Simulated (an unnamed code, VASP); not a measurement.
## BaSiO3 (silicate glass) in two plane-wave programs

Aim: how closely do two programs agree when they are given the same cell, functional and k mesh? Of the first pair: The structure shown is the start of the unnamed-code relaxation below; VASP solves that cell, so the two are compared at the walk's first step.

Method: plane waves, with VASP 6.6.1 beside it; PBE, in the unnamed code.

**1. Starting point**

The cell holds 40 atoms: 8 Si, 8 Ba and 24 O. Its edges and angles: a = 8.809 Å, b = 8.809 Å, c = 8.809 Å, α = 90.0°, β = 90.0°, γ = 90.0°. As first built, before any earlier steps moved the atoms or strained the cell (in the runner's words): kind silicate glass; units_of_the_quenched_model {'SiO2': 8, 'BaO': 8}; melt_K 4000; rate_K_ps 10; atoms 40.

**2. The unnamed code: relaxation, PBE**

The unnamed code runs on its PAW soft_1 files.

The two programs are compared at the cell with which this relaxation starts, whose forces are those of its first step.

input.yaml

```yaml
crystal:
  lattice:
    - [8.8089729255, 0.0, 0.0]
    - [0.0, 8.8089729255, 0.0]
    - [0.0, 0.0, 8.8089729255]
  atoms:
    - { symbol: Si, position: [0.988732, 0.347494, 0.383135] }
    - { symbol: Si, position: [0.102769, 0.313989, 0.734044] }
    - { symbol: Si, position: [0.391281, 0.960827, 0.550382] }
    - { symbol: Si, position: [0.524332, 0.086654, 0.98673] }
    - { symbol: Si, position: [0.104139, 0.822413, 0.395933] }
    - { symbol: Si, position: [0.570575, 0.439491, 0.991161] }
    - { symbol: Si, position: [0.215893, 0.973954, 0.832045] }
    - { symbol: Si, position: [0.722954, 0.530437, 0.281568] }
    - { symbol: Ba, position: [0.746202, 0.958284, 0.368303] }
    - { symbol: Ba, position: [0.092964, 0.57862, 0.048122] }
    - { symbol: Ba, position: [0.692414, 0.281129, 0.665186] }
    - { symbol: Ba, position: [0.809427, 0.7722, 0.776828] }
    - { symbol: Ba, position: [0.378427, 0.280525, 0.317236] }
    - { symbol: Ba, position: [0.39281, 0.579848, 0.612516] }
    - { symbol: Ba, position: [0.414242, 0.782598, 0.186017] }
    - { symbol: Ba, position: [0.919454, 0.11832, 0.063394] }
    - { symbol: O, position: [0.35542, 0.014988, 0.950916] }
    - { symbol: O, position: [0.218753, 0.430233, 0.797553] }
    - { symbol: O, position: [0.542657, 0.07525, 0.165197] }
    - { symbol: O, position: [0.088446, 0.871583, 0.895464] }
    - { symbol: O, position: [0.893236, 0.501801, 0.346136] }
    - { symbol: O, position: [0.856412, 0.226456, 0.402596] }
    - { symbol: O, position: [0.195488, 0.66573, 0.381715] }
    - { symbol: O, position: [0.523086, 0.850791, 0.508843] }
    - { symbol: O, position: [0.087494, 0.313493, 0.237604] }
    - { symbol: O, position: [0.98237, 0.834256, 0.524697] }
    - { symbol: O, position: [0.082502, 0.34323, 0.545966] }
    - { symbol: O, position: [0.660695, 0.002308, 0.90854] }
    - { symbol: O, position: [0.430829, 0.50488, 0.079367] }
    - { symbol: O, position: [0.599748, 0.484368, 0.403602] }
    - { symbol: O, position: [0.310107, 0.892131, 0.700025] }
    - { symbol: O, position: [0.704402, 0.694209, 0.217305] }
    - { symbol: O, position: [0.149318, 0.136214, 0.772029] }
    - { symbol: O, position: [0.449274, 0.126582, 0.574036] }
    - { symbol: O, position: [0.035075, 0.875468, 0.240334] }
    - { symbol: O, position: [0.535108, 0.263731, 0.937582] }
    - { symbol: O, position: [0.944229, 0.338443, 0.815177] }
    - { symbol: O, position: [0.253976, 0.946261, 0.426656] }
    - { symbol: O, position: [0.704006, 0.421634, 0.125035] }
    - { symbol: O, position: [0.622842, 0.533763, 0.84912] }
  symmetry: { detect: false }
kpoints:
  mp_grid: { grid: [2, 2, 2] }
scf:
  occupations: { method: fermi_dirac, width: 0.05 }
hamiltonian:
  xc: pbe
  pseudopotentials: { kind: paw, paw: { folder: soft_1 } }
output:
  forces: true
  stress: true
relax:
  f_tol: 0.04
  max_steps: 100
  escape_saddle: false
  cell: { stress_tol: 0.4, fix: [] }
```

The run is started by

```
$ dft run input.yaml --threads 8 --pin off --max-ram 14336MiB --backend cpu --events-out ev --progress --plain --runs-dir out
```

Numbers of over 12 decimals in the logs are rounded to 6 here.

What it wrote:

```text
Engine: dft, aarch64-unknown-linux-gnu
Pseudopotentials: kind: paw
Pseudopotential: Si, paw, valence charge 4, recommended cutoff 420 eV (normal), soft_1/Si.paw
Pseudopotential: Ba, paw, valence charge 10, recommended cutoff 420 eV (normal), soft_1/Ba.paw
Pseudopotential: O, paw, valence charge 6, recommended cutoff 420 eV (normal), soft_1/O.paw
Functional definition: PBE
  parameter kappa = 0.804
  parameter beta = 0.066725
  exchange = pbe_x(kappa = kappa, mu = beta*pi^2/3)
  correlation = pbe_c(beta = beta)
Crystal: 40 atoms, lattice volume = 683.559 Å³
Basis set: ecut = 420 eV, 13301 PW (Γ), exchange–correlation on 120×120×120 points (8 copies of the dense FFT grid, shifted against one another)
Bands: 168, of which v1, the nominal top of the filled ones, is band 128 counted from 1 (127 counted from 0)
Symmetry: 1 space group operations
k-points: 8
Non-local potential: Si, projectors of the file, l = 0: 2, l = 1: 2, l = 2: 1
Non-local potential: Ba, projectors of the file, l = 0: 3, l = 1: 2, l = 2: 2, l = 3: 2
Non-local potential: O, projectors of the file, l = 0: 2, l = 1: 2, l = 2: 1
PAW form: soft (Blöchl's): semilocal exchange-correlation on the pseudo side does not see the compensation charge
PAW one-centre angular grid: Si, 110 points (default); XC on 64 Gauss nodes
PAW one-centre angular grid: Ba, 194 points (default); XC on 64 Gauss nodes
PAW one-centre angular grid: O, 110 points (default); XC on 64 Gauss nodes
Initial density: superposition of atomic densities (chi_scale 0.1, normalization cell, long waves kept (reshape's long-wave potential 0.39 eV rms))
Initial wavefunctions: pseudopotential atomic-orbital guess
Functional: x = pbe(κ = 0.804, μ = 0.219515), c = pbe(β = 0.066725)
SCF iter   1: F=—  HF=-66371.752050 eV  |F-HF|=—  |Δ(HF+E_count)|=         —  Δρ=5.73e-2  dr2=5.32e1  ethr=3.10e-3  ⟨swp⟩=9.2  Hψ=7337  notcnv=0  defer=192
preconditioner: auto → Resta (q_TF=auto, 2.316 Å⁻¹)  ε∞=4.2  [insulator: Δε(μ)=0.522 eV  Ē_g=12.339 eV  σ=0.050 eV  W_gap=0.99  n_scr=146 (ndim 8)  ℏωp=22.0 eV  f_vac=0.000  D(μ)=0.18/eV (n_scr^D=0)  ε∞_Penn≈4.2]
SCF iter   2: F=—  HF=-66360.093734 eV  |F-HF|=—  |Δ(HF+E_count)|=    1.17e1  Δρ=3.19e-2  dr2=1.81e1  ethr=3.10e-3  ⟨swp⟩=3.0  Hψ=2798  notcnv=0  defer=228
SCF iter   3: F=—  HF=-66354.652582 eV  |F-HF|=—  |Δ(HF+E_count)|=    5.44e0  Δρ=9.11e-3  dr2=1.02e0  ethr=3.10e-3  ⟨swp⟩=3.8  Hψ=2670  notcnv=0  defer=263
SCF iter   4: F=—  HF=-66354.544484 eV  |F-HF|=—  |Δ(HF+E_count)|=   1.08e-1  Δρ=4.62e-3  dr2=1.60e-1  ethr=3.99e-4  ⟨swp⟩=4.1  Hψ=2536  notcnv=0  defer=262
SCF iter   5: F=—  HF=-66354.561965 eV  |F-HF|=—  |Δ(HF+E_count)|=   1.75e-2  Δρ=1.28e-3  dr2=1.31e-2  ethr=6.25e-5  ⟨swp⟩=2.5  Hψ=2104  notcnv=0  defer=262
SCF iter   6: F=—  HF=-66354.568222 eV  |F-HF|=—  |Δ(HF+E_count)|=   6.26e-3  Δρ=6.59e-4  dr2=2.65e-3  ethr=5.10e-6  ⟨swp⟩=2.0  Hψ=2156  notcnv=0  defer=262
SCF iter   7: F=—  HF=-66354.568821 eV  |F-HF|=—  |Δ(HF+E_count)|=   5.99e-4  Δρ=2.39e-4  dr2=3.41e-4  ethr=1.04e-6  ⟨swp⟩=2.0  Hψ=2042  notcnv=0  defer=262
SCF iter   8: F=—  HF=-66354.568998 eV  |F-HF|=—  |Δ(HF+E_count)|=   1.77e-4  Δρ=4.99e-5  dr2=2.33e-5  ethr=1.33e-7  ⟨swp⟩=2.0  Hψ=2042  notcnv=0  defer=262
SCF iter   9: F=—  HF=-66354.568868 eV  |F-HF|=—  |Δ(HF+E_count)|=   1.30e-4  Δρ=3.21e-5  dr2=5.57e-6  ethr=9.11e-9  ⟨swp⟩=2.0  Hψ=2272  notcnv=0  defer=262
SCF iter  10: F=—  HF=-66354.568869 eV  |F-HF|=—  |Δ(HF+E_count)|=   9.24e-7  Δρ=6.22e-6  dr2=3.43e-7  ethr=2.18e-9  ⟨swp⟩=2.0  Hψ=2042  notcnv=0  defer=262
SCF iter  11: F=-66354.568869 eV  HF=-66354.568869 eV  |F-HF|=1.16e-8  |Δ(HF+E_count)|=   3.41e-7  Δρ=2.44e-6  dr2=4.18e-8  ethr=3.91e-11  ⟨swp⟩=5.0  Hψ=4523  notcnv=0
SCF 1 converged in 11 iterations: F = -66354.568869 eV  dr2 = 4.18e-8
  greatest PAW one-centre occupation: 0.955 electrons in one spin orbital (limit 2), on the Ba atom at site 8 (counted from 0), in its partial waves of l = 0
relax step   1: F+E_penalty+E_count = -66354.56886889 eV  Δ(F+E_penalty+E_count) = +0.000e0 eV  max|allowed force component| = 2.980e0 eV/Å  Δτ_max = 0.0000 Å  P = +4.299 GPa  Ω = 683.559 Å³  (11 SCF iters, dr2 threshold 1.00e-7 eV, accepted)
Crystal: 40 atoms, lattice volume = 654.236 Å³
Basis set: ecut = 420 eV, 12807 PW (Γ), exchange–correlation on 120×120×120 points (8 copies of the dense FFT grid, shifted against one another)
Initial density: handed on by an earlier stage of this run
Initial wavefunctions: those handed on with the density
iter 1 solved again at ethr=5.50e-4 eV; its pass at ethr=3.10e-3 eV (dr2=1.41e0 eV) is discarded
SCF iter   1: F=—  HF=-66357.070674 eV  |F-HF|=—  |Δ(HF+E_count)|=         —  Δρ=1.17e-2  dr2=1.42e0  ethr=5.50e-4  ⟨swp⟩=4.2  Hψ=8002  notcnv=0
[...]
iter 1 solved again at ethr=1.04e-6 eV; its pass at ethr=3.10e-3 eV (dr2=2.65e-3 eV) is discarded
SCF iter   1: F=—  HF=-66358.318427 eV  |F-HF|=—  |Δ(HF+E_count)|=         —  Δρ=2.59e-4  dr2=5.88e-5  ethr=1.04e-6  ⟨swp⟩=5.4  Hψ=10331  notcnv=0
preconditioner: auto → Resta (q_TF=auto, 2.313 Å⁻¹)  ε∞=3.5  [insulator: Δε(μ)=4.057 eV  Ē_g=13.765 eV  σ=0.050 eV  W_gap=1.00  n_scr=150 (ndim 8)  ℏωp=21.9 eV  f_vac=0.105  D(μ)=0.00/eV (n_scr^D=0)  ε∞_Penn≈3.5]
[...]
SCF converged after 5 iterations
Free energy (F): -66358.318797 eV
Harris-Foulkes:  -66358.318797 eV  (|F-HF|=1.42e-8)
Internal energy: -66358.318797 eV  (E = F + TS)
E sigma→0 (E₀):  -66358.318797 eV
Fermi energy:    7.123445 eV
--- Per-component energies (eV) ---
  E_band       = -775.857430
  E_kinetic    = 5731.213624
  E_local      = -14286.170743  (includes V_loc(G=0)·N_el)
  E_nonlocal   = 2174.116752
  E_hartree    = 5318.987098
  E_xc         = -3782.067104
  E_vxc        = -3634.076421  (∫ρ·V_xc dr)
  E_paw        = -49569.040068  (= ΣΔE_a)
  E_vpaw       = -1398.931788  (= ΣTr[D̂ρ^β])
  E_aug_tail   = 0.019065  (compensation charges beyond the density's cutoff)
  E_ewald      = -11945.377420
  E_smearing   = -0.000000  (= −TS)
  E_closure    = 0.000000  (closes the sum)
  Σ components = -66358.318797   (vs F -66358.318797, Δ=0.00e0)
--- Forces (eV/Å), atoms counted from 1 ---
  atom   1  Si     0.00874619     0.00276100     0.00834638
  atom   2  Si     0.00871058     0.00245217     0.00754500
  atom   3  Si     0.01387673    -0.00547080    -0.00349947
  atom   4  Si    -0.01466544     0.00563586    -0.01782534
  atom   5  Si     0.02565865    -0.00010370    -0.00522993
  atom   6  Si     0.00804600    -0.00417754     0.00006931
  atom   7  Si     0.00831655     0.00946651    -0.00464590
  atom   8  Si    -0.01357252     0.00296759    -0.00045383
  atom   9  Ba    -0.01121105     0.01256739    -0.00561626
  atom  10  Ba     0.00836301    -0.00803943     0.00189449
  atom  11  Ba     0.00013604     0.00102012    -0.00179598
  atom  12  Ba    -0.00212697    -0.00507073    -0.00158112
  atom  13  Ba    -0.00212504    -0.00060125    -0.00384317
  atom  14  Ba    -0.00340214    -0.00120448     0.00543853
  atom  15  Ba    -0.00604001    -0.01071528     0.00909875
  atom  16  Ba    -0.00464262     0.00007388    -0.00569943
  atom  17  O      0.00951997    -0.00256006     0.00447125
  atom  18  O     -0.00551958     0.00401570     0.00934221
  atom  19  O      0.00084363     0.00452647     0.00931229
  atom  20  O     -0.00504328     0.00479230     0.00879874
  atom  21  O     -0.00101794    -0.00212053    -0.00355782
  atom  22  O     -0.00469898    -0.00277911    -0.00163587
  atom  23  O     -0.00356337    -0.00360446    -0.00497021
  atom  24  O     -0.00112130     0.00536388    -0.00448720
[...]
atom  33  O      0.00263114    -0.00687137     0.00132994
  atom  34  O     -0.00164466    -0.00400149    -0.00729423
  atom  35  O     -0.00309179     0.00468224    -0.00598459
  atom  36  O      0.00215588    -0.00657418     0.00947461
  atom  37  O     -0.00169450     0.00610459    -0.00037765
  atom  38  O     -0.00172711     0.00275853    -0.00291456
  atom  39  O     -0.00144563    -0.00063055    -0.00085896
  atom  40  O     -0.00167852     0.00202464     0.00348405
  max |Σ_I F_I| component: 2.73e-5 eV/Å
--- Stress (GPa, compression-positive) ---
        0.043344       0.146424       0.026127
        0.146424       0.118596      -0.004983
        0.026127      -0.004985       0.023281
  P = ⅓ Tr σ = 0.0617 GPa (0.617 kbar)
--- Relaxed structure (13 steps of the walk, 13 accepted, 1 SCFs on fresh bases) ---
  F+E_penalty+E_count = -66358.31879683 eV   max|allowed force component| = 2.566e-2 eV/Å   (the final SCF, on the basis selected at the relaxed cell)
  cell:  # Å, volume = 689.4002 Å³
    - [8.783699, 0.285392, 0.067968]
    - [0.285392, 8.945108, -0.015562]
    - [0.067968, -0.015562, 8.783883]
  atoms:
    - { symbol: Si, position: [0.981049, 0.316012, 0.403575] }
    - { symbol: Si, position: [0.074966, 0.347484, 0.754877] }
    - { symbol: Si, position: [0.386511, 0.963420, 0.522816] }
    - { symbol: Si, position: [0.561539, 0.071506, 0.967277] }
    - { symbol: Si, position: [0.112930, 0.834357, 0.384061] }
    - { symbol: Si, position: [0.552396, 0.435376, 0.991218] }
    - { symbol: Si, position: [0.238358, 1.033692, 0.835331] }
    - { symbol: Si, position: [0.696754, 0.506636, 0.292492] }
    - { symbol: Ba, position: [0.749835, 0.918305, 0.389789] }
    - { symbol: Ba, position: [0.074453, 0.565312, 0.128362] }
    - { symbol: Ba, position: [0.686593, 0.271656, 0.658254] }
    - { symbol: Ba, position: [0.906110, 0.777866, 0.785809] }
    - { symbol: Ba, position: [0.396221, 0.258046, 0.273787] }
    - { symbol: Ba, position: [0.366160, 0.599187, 0.623169] }
    - { symbol: Ba, position: [0.427585, 0.779091, 0.174589] }
    - { symbol: Ba, position: [0.916363, 0.130647, 0.080422] }
    - { symbol: O, position: [0.383162, 0.013837, 0.957737] }
    - { symbol: O, position: [0.118347, 0.514987, 0.807840] }
    - { symbol: O, position: [0.607115, 0.039099, 0.143763] }
    - { symbol: O, position: [0.092471, 0.956230, 0.903612] }
    - { symbol: O, position: [0.871406, 0.472957, 0.364565] }
    - { symbol: O, position: [0.868026, 0.181857, 0.416289] }
    - { symbol: O, position: [0.215801, 0.674916, 0.361573] }
    - { symbol: O, position: [0.495470, 0.814030, 0.487193] }
    - { symbol: O, position: [0.098866, 0.303287, 0.257126] }
    - { symbol: O, position: [1.002890, 0.834610, 0.535321] }
    - { symbol: O, position: [0.072880, 0.348404, 0.562704] }
    - { symbol: O, position: [0.687663, 0.00385532, 0.845739] }
    - { symbol: O, position: [0.397523, 0.501689, 0.079214] }
    - { symbol: O, position: [0.568390, 0.456363, 0.415346] }
    - { symbol: O, position: [0.302926, 0.933259, 0.688238] }
    - { symbol: O, position: [0.693845, 0.677514, 0.233919] }
    - { symbol: O, position: [0.212828, 0.213931, 0.797431] }
    - { symbol: O, position: [0.478880, 0.113126, 0.512554] }
    - { symbol: O, position: [0.014454, 0.863910, 0.229662] }
    - { symbol: O, position: [0.534377, 0.255600, 0.939162] }
    - { symbol: O, position: [0.918927, 0.297840, 0.832418] }
    - { symbol: O, position: [0.245330, 0.968102, 0.394303] }
    - { symbol: O, position: [0.686622, 0.404365, 0.129154] }
    - { symbol: O, position: [0.596066, 0.522226, 0.837402] }
```

Run time: 2.1 min. Hardware: 8 threads of Arm Neoverse V2, shared host; peak memory 4.2 GiB.

Reading the cycles: dr2 is the Hartree energy of the density residual (eV), the measure of convergence; HF is the Harris–Foulkes estimate of the energy, which meets the free energy F at convergence.

**3. VASP: single point, PBE, start cell, pair 1**

The same cell, functional, mesh and smearing now go to VASP, with its own data sets.

Lines of VASP's logs that name or quote its potential files are left out.

INCAR

```
SYSTEM = BaSiO3
PREC = Accurate
ENCUT = 520
EDIFF = 1E-06
NELM = 120
ISMEAR = -1
SIGMA = 0.05
LREAL = Auto
ALGO = Normal
GGA = PE
NBANDS = 156
LORBIT = 11
LWAVE = .FALSE.
LCHARG = .FALSE.
ISIF = 2
LASPH = .TRUE.
GGA_COMPAT = .FALSE.
EFERMI = MIDGAP
KPAR = 4
```

POSCAR

```
BaSiO3
1.0
    8.8089730000      0.0000000000      0.0000000000
    0.0000000000      8.8089730000      0.0000000000
    0.0000000000      0.0000000000      8.8089730000
Si Ba O
8 8 24
Direct
    0.9887319441      0.3474939701      0.3831350147
    0.1027689607      0.3139890428      0.7340440253
    0.3912810267      0.9608269886      0.5503819798
    0.5243319511      0.0866540288      0.9867300081
    0.1041390410      0.8224130100      0.3959329879
    0.5705750262      0.4394909600      0.9911609446
    0.2158930445      0.9739539445      0.8320450068
    0.7229539698      0.5304369760      0.2815680103
    0.7462019693      0.9582840134      0.3683029792
    0.0929639585      0.5786200049      0.0481219547
    0.6924139738      0.2811290261      0.6651859417
    0.8094270467      0.7722000056      0.7768280139
    0.3784269744      0.2805249829      0.3172359593
    0.3928100359      0.5798479573      0.6125160107
    0.4142420461      0.7825980395      0.1860170306
    0.9194539477      0.1183200357      0.0633939961
    0.3554199792      0.0149880128      0.9509159581
    0.2187529693      0.4302330135      0.7975530178
    0.5426570157      0.0752499752      0.1651970099
    0.0884459516      0.8715829870      0.8954639775
    0.8932360220      0.5018009477      0.3461360365
    0.8564119790      0.2264560239      0.4025959666
    0.1954879417      0.6657300459      0.3817149854
    0.5230859488      0.8507910059      0.5088429718
    0.0874939678      0.3134929577      0.2376039749
    0.9823700220      0.8342560478      0.5246970334
    0.0825020124      0.3432300224      0.5459660280
    0.6606949527      0.0023079875      0.9085399626
    0.4308289968      0.5048799673      0.0793670272
    0.5997480069      0.4843680415      0.4036019863
    0.3101069784      0.8921310123      0.7000249632
    0.7044019774      0.6942089617      0.2173050139
    0.1493179738      0.1362139491      0.7720290436
    0.4492740527      0.1265819523      0.5740360426
    0.0350750309      0.8754680029      0.2403340321
    0.5351080086      0.2637309707      0.9375819406
    0.9442290265      0.3384429717      0.8151769792
    0.2539760310      0.9462610454      0.4266559791
    0.7040060175      0.4216339408      0.1250350069
    0.6228419590      0.5337630164      0.8491199825
```

KPOINTS

```
Automatic mesh
0
Gamma
2 2 2
0 0 0
```

PAW data sets: Si, Ba_sv and O (PBE family, release 64).

The run is started by

```
$ mpirun -np 4 vasp_std
```

What it wrote:

```text
[banner, memory and clock lines left out]
running    4 mpi-ranks, on    1 nodes
[...]
LDA part: xc-table for (Slater+PW92), standard interpolation
 POSCAR, INCAR and KPOINTS ok, starting setup
[...]
entering main loop
       N       E                     dE             d eps       ncg     rms          rms(c)
DAV:   1     0.189959953452E+04    0.18996E+04   -0.12900E+05  2496   0.151E+03
DAV:   2    -0.160109979840E+03   -0.20597E+04   -0.19939E+04  3220   0.336E+02
DAV:   3    -0.329799193307E+03   -0.16969E+03   -0.16860E+03  2928   0.103E+02
DAV:   4    -0.336267976689E+03   -0.64688E+01   -0.64583E+01  3584   0.174E+01
[...]
DAV:  17    -0.288351997807E+03   -0.13761E-05   -0.88215E-06  2656   0.867E-03    0.104E-02
DAV:  18    -0.288351998824E+03   -0.10171E-05   -0.43036E-06  2536   0.589E-03    0.443E-03
DAV:  19    -0.288351998804E+03    0.19816E-07   -0.15594E-06  1776   0.384E-03
   1 F= -.28835200E+03 E0= -.28835200E+03  d E =-.171719E-12
```

Parts of OUTCAR (step 3):

```text
  Total       21.1929223     22.5257181     21.3924378      1.7368693      2.7240766     -6.0443381
  in kB       49.6735949     52.7975038     50.1412346      4.0710073      6.3848993    -14.1671827
  external PRESSURE =      50.8707778 kB  Pullay stress =       0.0000000 kB

 POSITION                                       TOTAL-FORCE (eV/Angst)
 -----------------------------------------------------------------------------------
      8.70971      3.06107      3.37503        -0.986238     -0.383104      1.265462
      0.90529      2.76592      6.46617        -0.538244     -0.996375     -1.270234
      3.44678      8.46390      4.84830        -1.925320      0.391132     -0.075868
      4.61883      0.76333      8.69208        -0.797104      0.305496      0.002153
      0.91736      7.24461      3.48776         1.339355      0.462024      0.557687
      5.02618      3.87146      8.73111         0.495175     -0.459350      1.854099
      1.90180      8.57953      7.32946         1.271067      2.154365     -0.942480
      6.36848      4.67260      2.48033         0.164792     -1.075538     -1.019493
      6.57327      8.44150      3.24437         0.898663     -0.674660      0.017043
      0.81892      5.09705      0.42390        -0.018650     -0.732558      0.635791
      6.09946      2.47646      5.85961         0.397981      0.136037     -0.347253
      7.13022      6.80229      6.84306         0.149268      0.150195     -0.489667
      3.33355      2.47114      2.79452        -0.107672     -0.196497     -0.550165
      3.46025      5.10786      5.39564        -0.631205      0.703568      0.013075
[...]
-----------------------------------------------------------------------------------
    total drift:                               -0.001903      0.001344     -0.011346

  FREE ENERGIE OF THE ION-ELECTRON SYSTEM (eV)
  ---------------------------------------------------
  free  energy   TOTEN  =      -288.3519988044 eV

  energy  without entropy=     -288.3519988044  energy(sigma->0) =     -288.35199880

[... 3 further parts left out ...]
[key lines of the parts left out:]
E-fermi :   3.3853
```

The run ends at a pressure of 5.09 GPa, with forces up to 3.5 eV/Å.

[end of part 1 of 2]

[Lines on the potential files, build, host, timing and source positions are cut from VASP's logs without a mark.]

[Logs are printed without paths, hosts, clocks, repeated set-up lines and the standing remarks that a program may print on its own settings, such as how far it seeks lower states.]

[Hosts, paths, dates, database ids (printed as entryN), source tags and the programs' standing remarks are cut or masked in the printed files.]

[VASP runs that did not converge can be left out without a line of their own.]
